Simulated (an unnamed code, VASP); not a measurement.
# SiC in two plane-wave programs

Aim: how closely do two programs agree when they are given the same cell, functional and k mesh? Of the first pair: The two relaxations start from unlike cells of this crystal (the structure described is the unnamed code's start), so only their ends are compared.

Method: plane waves, with VASP 6.6.1 beside it; PBE, in the unnamed code.

## Step 1: Starting point

It takes space group Fm-3m (No. 225, cubic). Conventional cell: a = 3.800 Å, b = 3.800 Å, c = 3.800 Å, α = 90.00°, β = 90.00°, γ = 90.00°. Si has 6 C at 1.90 Å nearest. Nearest to C lie 6 Si at 1.90 Å. Farther neighbours are not listed.

## Step 2: VASP: relaxation of cell and atoms, PBE

The relaxed volume is the usual yardstick between codes: in a stiff, nearly cubic crystal its relative difference is about their pressure difference at one cell divided by the bulk modulus.

Lines of VASP's logs that name or quote its potential files are left out.

Input file INCAR:

```
SYSTEM = SiC
PREC = Accurate
ENCUT = 600
EDIFF = 1E-07
NELM = 120
ISMEAR = 0
SIGMA = 0.1
LREAL = .FALSE.
ALGO = Normal
GGA = PE
NBANDS = 10
LORBIT = 11
LWAVE = .FALSE.
LCHARG = .FALSE.
ISIF = 3
IBRION = 2
NSW = 80
EDIFFG = -0.005
LASPH = .TRUE.
GGA_COMPAT = .FALSE.
NELMIN = 4
KPAR = 2
```

Input file POSCAR:

```
SiC
1.0
    0.0000000000      2.0290224076      2.0290224076
    2.0290224076      0.0000000000      2.0290224076
    2.0290224076      2.0290224076      0.0000000000
Si C
1 1
Direct
    0.0000000000      0.0000000000      0.0000000000
    0.5000000000      0.5000000000      0.5000000000
```

Input file KPOINTS:

```
Automatic mesh
0
Gamma
8 8 8
0 0 0
```

Potentials, in the order of the species: Si and C (PBE family, release 64).

Launch:

```bash
mpirun -np 2 vasp_std
```

Numbers of over 12 decimals in the logs are rounded to 6 here.

What it wrote:

```text
[banner, memory and clock lines left out]
running    2 mpi-ranks, on    1 nodes
 distrk:  each k-point on    1 cores,    2 groups
 distr:  one band on    1 cores,    1 groups

 POSCAR found type information on POSCAR SiC
 POSCAR found :  2 types and       2 ions
 LDA part: xc-table for (Slater+PW92), standard interpolation
 POSCAR, INCAR and KPOINTS ok, starting setup
 FFT: planning ... GRIDC
 FFT: planning ... GRID_SOFT
 FFT: planning ... GRID
 WAVECAR not read
 entering main loop
       N       E                     dE             d eps       ncg     rms          rms(c)
DAV:   1     0.562234123976E+01    0.56223E+01   -0.43876E+03   596   0.768E+02
DAV:   2    -0.143029072090E+02   -0.19925E+02   -0.18242E+02   770   0.116E+02
DAV:   3    -0.149710334975E+02   -0.66813E+00   -0.65767E+00   736   0.165E+01
DAV:   4    -0.149725229813E+02   -0.14895E-02   -0.14893E-02   726   0.961E-01
DAV:   5    -0.149725255428E+02   -0.25615E-05   -0.25616E-05   724   0.381E-02    0.812E+00
DAV:   6    -0.135921252189E+02    0.13804E+01   -0.49647E+00   598   0.109E+01    0.345E+00
DAV:   7    -0.135733977280E+02    0.18727E-01   -0.31193E-01   746   0.350E+00    0.141E+00
DAV:   8    -0.135735732233E+02   -0.17550E-03   -0.71729E-03   640   0.619E-01    0.346E-01
DAV:   9    -0.135737566070E+02   -0.18338E-03   -0.11910E-03   698   0.245E-01    0.124E-01
DAV:  10    -0.135737807329E+02   -0.24126E-04   -0.60795E-05   724   0.589E-02    0.197E-02
DAV:  11    -0.135737785205E+02    0.22124E-05   -0.19202E-05   650   0.233E-02    0.159E-03
DAV:  12    -0.135737783704E+02    0.15013E-06   -0.51693E-07   700   0.588E-03    0.122E-03
DAV:  13    -0.135737783362E+02    0.34159E-07   -0.11385E-08   358   0.691E-04
   1 F= -.13573778E+02 E0= -.13572982E+02  d E =-.135738E+02
 curvature:   0.00 expect dE= 0.000E+00 dE for cont linesearch  0.000E+00
 trial: gam= 0.00000 g(F)=  0.791E-61 g(S)=  0.776E-05 ort = 0.000E+00 (trialstep = 0.100E+01)
 search vector abs. value=  0.776E-05
 bond charge predicted
       N       E                     dE             d eps       ncg     rms          rms(c)
DAV:   1    -0.135737808336E+02   -0.24632E-05   -0.13547E-04   594   0.860E-02    0.131E-02
DAV:   2    -0.135737793693E+02    0.14643E-05   -0.40160E-06   680   0.123E-02    0.659E-03
DAV:   3    -0.135737791002E+02    0.26906E-06   -0.49491E-07   640   0.460E-03    0.197E-03
DAV:   4    -0.135737790875E+02    0.12681E-07   -0.69935E-08   328   0.139E-03
   2 F= -.13573779E+02 E0= -.13572989E+02  d E =-.751307E-06
 trial-energy change:   -0.000001  1 .order   -0.000000   -0.000008    0.000007
 step:   0.5647(harm=  0.5202)  dis= 0.00000  next Energy=   -13.573781 (dE=-0.227E-05)
 reached required accuracy - stopping structural energy minimisation
```

OUTCAR, selected parts (step 2):

```text
ion  position               nearest neighbor table
   1  0.000  0.000  0.000-   2 2.03   2 2.03   2 2.03   2 2.03   2 2.03   2 2.03
   2  0.500  0.500  0.500-   1 2.03   1 2.03   1 2.03   1 2.03   1 2.03   1 2.03

  LATTYP: Found a face centered cubic cell.
 ALAT       =     4.0580448152

 Subroutine GETGRP returns: Found 48 space group operations
 (whereof 48 operations were pure point group operations)

The static configuration has the point symmetry O_h .

 Found     29 irreducible k-points:

   k-points           NKPTS =     29   k-points in BZ     NKDIM =     29   number of bands    NBANDS=     10

   dimension x,y,z NGX =    24 NGY =   24 NGZ =   24
   dimension x,y,z NGXF=    48 NGYF=   48 NGZF=   48

   ENCUT  =  600.0 eV  44.10 Ry    6.64 a.u.   5.73  5.73  5.73*2*pi/ulx,y,z

   NELECT =       8.0000    total number of electrons

 k-points in reciprocal lattice and weights: Automatic mesh
   0.00000000  0.00000000  0.00000000       0.002
   0.12500000  0.00000000  0.00000000       0.016
   0.25000000  0.00000000  0.00000000       0.016
   0.37500000  0.00000000  0.00000000       0.016
   0.50000000  0.00000000  0.00000000       0.008
   0.12500000  0.12500000  0.00000000       0.012
   0.25000000  0.12500000  0.00000000       0.047
   0.37500000  0.12500000  0.00000000       0.047
   0.50000000  0.12500000  0.00000000       0.047
[...]
-0.37500000  0.50000000  0.12500000       0.023
  -0.25000000  0.50000000  0.25000000       0.012

 average (electrostatic) potential at core
       1 -78.1100       2 -41.7537

 E-fermi :  12.3448

 k-point     1 :       0.0000    0.0000    0.0000
  band No.  band energies     occupation
      1      -6.0903      2.00000
      2      12.3075      1.40229
      3      12.3075      1.40229
      4      12.3075      1.40229
      5      19.6679      0.00000
      6      21.2475      0.00000
      7      21.2475      0.00000
      8      21.2475      0.00000
      9      24.9403      0.00000
    ...

 k-point     2 :       0.1250    0.0000    0.0000
  band No.  band energies     occupation
      1      -5.7123      2.00000
      2      10.4289      2.00000
      3      12.0915      1.99966
      4      12.0915      1.99966
      5      19.7608      0.00000
      6      21.4054      0.00000
      7      21.5273      0.00000
      8      21.5273      0.00000
      9      22.9009      0.00000
    ...

 k-point     3 :       0.2500    0.0000    0.0000
  band No.  band energies     occupation
      1      -4.5889      2.00000
      2       6.8476      2.00000
      3      11.6782      2.00000
      4      11.6782      2.00000
      5      18.8588      0.00000
      6      19.5918      0.00000
      7      19.5918      0.00000
      8      22.7107      0.00000
      9      24.3556      0.00000
    ...

  Total        0.0095488      0.0095488      0.0095488     -0.0000000     -0.0000000      0.0000000
  in kB        0.9164169      0.9164169      0.9164169     -0.0000000     -0.0000000      0.0000000
  external PRESSURE =       0.9164169 kB  Pullay stress =       0.0000000 kB

  energy-cutoff  :      600.00
  volume of cell :       16.69
      direct lattice vectors                 reciprocal lattice vectors
    -0.000000000  2.028515697  2.028515697    -0.246485645  0.246485645  0.246485645
     2.028515697 -0.000000000  2.028515697     0.246485645 -0.246485645  0.246485645
     2.028515697  2.028515697 -0.000000000     0.246485645  0.246485645 -0.246485645

 POSITION                                       TOTAL-FORCE (eV/Angst)
 -----------------------------------------------------------------------------------
      4.05703      4.05703      4.05703         0.000000      0.000000      0.000000
      2.02852      2.02852      2.02852        -0.000000     -0.000000     -0.000000
 -----------------------------------------------------------------------------------
    total drift:                                0.000000     -0.000000     -0.000000

  FREE ENERGIE OF THE ION-ELECTRON SYSTEM (eV)
  ---------------------------------------------------
  free  energy   TOTEN  =       -13.5737790875 eV

  energy  without entropy=      -13.5721987868  energy(sigma->0) =      -13.57298894

 reached required accuracy - stopping structural energy minimisation

 total charge
# of ion       s       p       d       tot
------------------------------------------
    1        0.657   0.833   0.000   1.491
    2        0.839   1.688   0.000   2.527
--------------------------------------------------
tot          1.497   2.521   0.000   4.018

[... 3 further parts left out ...]
```

CONTCAR:

```
SiC
   1.00000000000000
    -0.0000000000000000    2.0285156967189959    2.0285156967189959
     2.0285156967189959   -0.0000000000000000    2.0285156967189959
     2.0285156967189959    2.0285156967189959   -0.0000000000000000
  Si              C
     1     1
Direct
     1.0000000000000000    1.0000000000000000    1.0000000000000000
     0.5000000000000000    0.5000000000000000    0.5000000000000000
```

The k-mesh is coarse for a metal.

## Step 3: unnamed code: relaxation of cell and atoms, PBE

The unnamed code runs on its PAW soft_1 files.

Its own start cell and the same functional, mesh and smearing now go to the unnamed code, which takes its cutoff from its data sets.

Input file input.yaml:

```yaml
crystal:
  lattice:
    - [0.0, 1.9, 1.9]
    - [1.9, 0.0, 1.9]
    - [1.9, 1.9, 0.0]
  atoms:
    - { symbol: Si, position: [0.0, 0.0, 0.0] }
    - { symbol: C, position: [0.5, 0.5, 0.5] }
kpoints:
  mp_grid: { grid: [8, 8, 8] }
hamiltonian:
  xc: pbe
  pseudopotentials: { kind: paw, paw: { folder: soft_1 } }
scf:
  occupations: { method: gaussian, width: 0.1 }
output:
  forces: true
  stress: true
  eigenvalues: true
relax:
  adjacent_minimum: "off"
  f_tol: 0.05
  max_steps: 80
  cell: { stress_tol: 0.5 }
```

Launch:

```bash
dft run input.yaml --threads 4 --pin off --max-ram 10240MiB --backend cpu --events-out ev --progress --plain --runs-dir out
```

What it wrote:

```text
The last accepted step is kept in <dir> (removed where the run ends without a failure and the disk answers)
Engine: dft, aarch64-unknown-linux-gnu
Pseudopotentials: kind: paw
Pseudopotential: Si, paw, valence charge 4, recommended cutoff 420 eV (normal), soft_1/Si.paw
Pseudopotential: C, paw, valence charge 4, recommended cutoff 420 eV (normal), soft_1/C.paw
Functional definition: PBE
  parameter kappa = 0.804
  parameter beta = 0.066725
  exchange = pbe_x(kappa = kappa, mu = beta*pi^2/3)
  correlation = pbe_c(beta = beta)
Crystal: 2 atoms, lattice volume = 13.718 Å³
Basis set: ecut = 420 eV, 283 PW (Γ), exchange–correlation on 36×36×36 points (8 copies of the dense FFT grid, shifted against one another)
Bands: 8, of which v1, the nominal top of the filled ones, is band 4 counted from 1 (3 counted from 0)
Symmetry: 48 space group operations
Space group: Fm-3m (ITA 225), of the structure as read, at distance tolerance 2.4e-5 Å
k-points: 29 of 512
Non-local potential: Si, projectors of the file, l = 0: 2, l = 1: 2, l = 2: 1
Non-local potential: C, projectors of the file, l = 0: 2, l = 1: 2, l = 2: 1
PAW form: soft (Blöchl's): semilocal exchange-correlation on the pseudo side does not see the compensation charge
PAW one-centre angular grid: Si, 110 points (default); XC on 64 Gauss nodes
PAW one-centre angular grid: C, 110 points (default); XC on 64 Gauss nodes
Initial density: superposition of atomic densities (chi_scale 0.1, normalization cell, long waves kept (reshape's long-wave potential 0.00 eV rms))
Initial wavefunctions: pseudopotential atomic-orbital guess
Functional: x = pbe(κ = 0.804, μ = 0.219515), c = pbe(β = 0.066725)
SCF iter   1: F=—  HF=-886.552863 eV  |F-HF|=—  |Δ(HF+E_count)|=         —  Δρ=1.71e-1  dr2=4.12e0  ethr=3.10e-3  ⟨swp⟩=5.3  Hψ=1770  notcnv=0
preconditioner: auto → none  [insulator: Δε(μ)=2.199 eV  Ē_g=17.944 eV  σ=0.100 eV  W_gap=1.00  n_scr=0 (ndim 8)  ℏωp=28.4 eV  f_vac=0.000  D(μ)=0.00/eV (n_scr^D=0)  ε∞_Penn≈3.5]
SCF iter   2: F=—  HF=-885.108756 eV  |F-HF|=—  |Δ(HF+E_count)|=    1.44e0  Δρ=3.66e-2  dr2=7.00e-2  ethr=3.10e-3  ⟨swp⟩=3.0  Hψ=792  notcnv=0
SCF iter   3: F=—  HF=-885.103071 eV  |F-HF|=—  |Δ(HF+E_count)|=   5.68e-3  Δρ=1.69e-2  dr2=1.49e-2  ethr=8.75e-4  ⟨swp⟩=2.7  Hψ=403  notcnv=0
SCF iter   4: F=—  HF=-885.105053 eV  |F-HF|=—  |Δ(HF+E_count)|=   1.98e-3  Δρ=2.38e-3  dr2=3.13e-4  ethr=1.86e-4  ⟨swp⟩=1.9  Hψ=278  notcnv=0
SCF iter   5: F=—  HF=-885.105161 eV  |F-HF|=—  |Δ(HF+E_count)|=   1.09e-4  Δρ=1.98e-4  dr2=2.29e-6  ethr=3.91e-6  ⟨swp⟩=2.1  Hψ=319  notcnv=0
SCF iter   6: F=—  HF=-885.105169 eV  |F-HF|=—  |Δ(HF+E_count)|=   7.38e-6  Δρ=1.29e-5  dr2=9.61e-9  ethr=1.25e-9  ⟨swp⟩=7.4  Hψ=1476  notcnv=0
SCF iter   7: F=-885.105169 eV  HF=-885.105169 eV  |F-HF|=5.43e-11  |Δ(HF+E_count)|=   1.39e-9  Δρ=1.07e-6  dr2=8.67e-11  ethr=1.20e-10  ⟨swp⟩=2.0  Hψ=734  notcnv=0
SCF 1 converged in 7 iterations: F = -885.105169 eV  dr2 = 8.67e-11
  greatest PAW one-centre occupation: 0.667 electrons in one spin orbital (limit 2), on the C atom at site 1 (counted from 0), in its partial waves of l = 0
relax step   1: F+E_penalty+E_count = -885.10516865 eV  Δ(F+E_penalty+E_count) = +0.000e0 eV  max|allowed force component| = 3.303e-30 eV/Å  Δτ_max = 0.0000 Å  P = +74.390 GPa  Ω = 13.718 Å³  (7 SCF iters, dr2 threshold 1.00e-7 eV, accepted)
[...]
relax step   4: F+E_penalty+E_count = -885.67421115 eV  Δ(F+E_penalty+E_count) = -1.040e-2 eV  max|allowed force component| = 1.939e-30 eV/Å  Δτ_max = 0.0000 Å  P = +1.574 GPa  Ω = 16.556 Å³  energy of the carried Pulay correction = -3.395e-3 eV  (5 SCF iters, dr2 threshold 2.00e-7 eV, accepted)
[...]
relax step   5: F+E_penalty+E_count = -885.67455823 eV  Δ(F+E_penalty+E_count) = -3.471e-4 eV  max|allowed force component| = 1.676e-29 eV/Å  Δτ_max = 0.0000 Å  P = -0.179 GPa  Ω = 16.663 Å³  energy of the carried Pulay correction = -3.511e-3 eV  (4 SCF iters, dr2 threshold 2.00e-7 eV, accepted)
[...]
relax step   6: F+E_penalty+E_count = -885.68427060 eV  Δ(F+E_penalty+E_count) = -9.712e-3 eV  max|allowed force component| = 1.118e-29 eV/Å  Δτ_max = 0.0000 Å  P = +0.609 GPa  Ω = 16.663 Å³  stress off target by 6.09e-1 GPa  SCF on the basis re-selected at this cell (its energy is not comparable with the rows above)  (5 SCF iters)
[...]
relax step   7: F+E_penalty+E_count = -885.68430439 eV  Δ(F+E_penalty+E_count) = -3.379e-5 eV  max|allowed force component| = 1.274e-30 eV/Å  Δτ_max = 0.0000 Å  P = +0.023 GPa  Ω = 16.700 Å³  energy of the carried Pulay correction = -3.937e-5 eV  (3 SCF iters, dr2 threshold 2.00e-7 eV, accepted)
[...]
relax step   8: F+E_penalty+E_count = -885.68438282 eV  Δ(F+E_penalty+E_count) = -7.843e-5 eV  max|allowed force component| = 2.169e-30 eV/Å  Δτ_max = 0.0000 Å  P = +0.021 GPa  Ω = 16.700 Å³  stress off target by 2.12e-2 GPa  SCF on the basis re-selected at this cell (its energy is not comparable with the rows above)  (3 SCF iters)
basis re-selected at this cell: Δ(F+E_penalty+E_count) = -7.843e-5 eV, ΔP = -0.001 GPa vs the last step (what re-selecting the basis moved, of the pressure what is left beyond the Pulay correction that the steps carried, after the strain that the cell walked since its last selection, with what the two solves' SCF thresholds leave and, on support functions, any second-order correction that the steps lacked; it is no m [...]
SCF converged after 3 iterations
Free energy (F): -885.684383 eV
Harris-Foulkes:  -885.684383 eV  (|F-HF|=3.27e-11)
Internal energy: -885.682844 eV  (E = F + TS)
E sigma→0 (E₀):  -885.683613 eV
Entropy (-TS):   -0.001539 eV (-0.770 meV/atom)
Fermi energy:    14.041359 eV
--- Per-component energies (eV) ---
  E_band       = 54.378467
  E_kinetic    = 136.683993
  E_local      = -44.683131  (includes V_loc(G=0)·N_el)
  E_nonlocal   = 43.201418
  E_hartree    = 19.230463
  E_xc         = -106.526386
  E_vxc        = -110.073354  (∫ρ·V_xc dr)
  E_paw        = -611.374008  (= ΣΔE_a)
  E_vpaw       = -9.211374  (= ΣTr[D̂ρ^β])
  E_aug_tail   = 0.000049  (compensation charges beyond the density's cutoff)
  E_ewald      = -322.215241
  E_smearing   = -0.001539  (= −TS)
  E_closure    = 0.000000  (closes the sum)
  Σ components = -885.684383   (vs F -885.684383, Δ=0.00e0)
--- Forces (eV/Å), atoms counted from 1 ---
  atom   1  Si    -0.00000000     0.00000000    -0.00000000
  atom   2  C      0.00000000    -0.00000000     0.00000000
  max |Σ_I F_I| component: 3.55e-30 eV/Å
--- Stress (GPa, compression-positive) ---
        0.021190       0.000000       0.000000
        0.000000       0.021190       0.000000
        0.000000      -0.000000       0.021190
  P = ⅓ Tr σ = 0.0212 GPa (0.212 kbar)
--- Band table (eV; the first three rows and the last of 29) ---
  k-point 0: bands = ["-4.3826", "14.0012", "14.0012", "14.0012", "21.3465", "22.9424", "22.9424", "22.9424"]
  k-point 1: bands = ["-4.0049", "12.1256", "13.7868", "13.7868", "21.4455", "23.0906", "23.2231", "23.2231"]
  k-point 2: bands = ["-2.8827", "8.5485", "13.3764", "13.3764", "20.5440", "21.2998", "21.2998", "24.3995"]
  k-point 28: bands = ["3.1791", "6.1454", "6.1454", "6.9039", "18.6006", "21.8762", "23.7721", "23.7721"]
--- Relaxed structure (6 steps of the walk, 6 accepted, 2 SCFs on fresh bases) ---
  F+E_penalty+E_count = -885.68438282 eV   max|allowed force component| = 2.169e-30 eV/Å   (the final SCF, on the basis selected at the relaxed cell)
  cell:  # Å, volume = 16.7002 Å³
    - [0, 2.028760, 2.028760]
    - [2.028760, 0, 2.028760]
    - [2.028760, 2.028760, 0]
  atoms:
    - { symbol: Si, position: [0, 0, 0] }
    - { symbol: C, position: [0.5, 0.5, 0.5] }
```

The job ended after 1.8 s (4 threads of Arm Neoverse V1, shared host; peak memory 0.26 GiB).

In the SCF lines HF is the Harris–Foulkes energy and dr2 the Hartree energy of the density residual, in eV; the loop may stop once dr2 is under the threshold and the program's other checks hold. Hψ counts applications of the Hamiltonian.

## Step 4: Side by side

Known differences besides the potentials themselves: the cutoff is 420 eV in the unnamed code and 600 eV in VASP; the unnamed code adds a Pulay correction to the stress that steers its cell, VASP none. Total energies have different zeros and are not compared.

Compared:

```tsv
quantity	unnamed code	VASP	difference
volume (Å³)	16.70	16.69	+0.04 %
edge a after relaxation, in the typed setting (Å)	2.869	2.869	+0.01 %
```

[end of part 1 of 2]

[Lines on the potential files, build, host, timing and source positions are cut from VASP's logs without a mark.]

[Logs are printed without paths, hosts, clocks, repeated set-up lines and the standing remarks that a program may print on its own settings, such as how far it seeks lower states.]

[Hosts, paths, dates, database ids (printed as entryN), source tags and the programs' standing remarks are cut or masked in the printed files.]

[VASP runs that did not converge can be left out without a line of their own.]
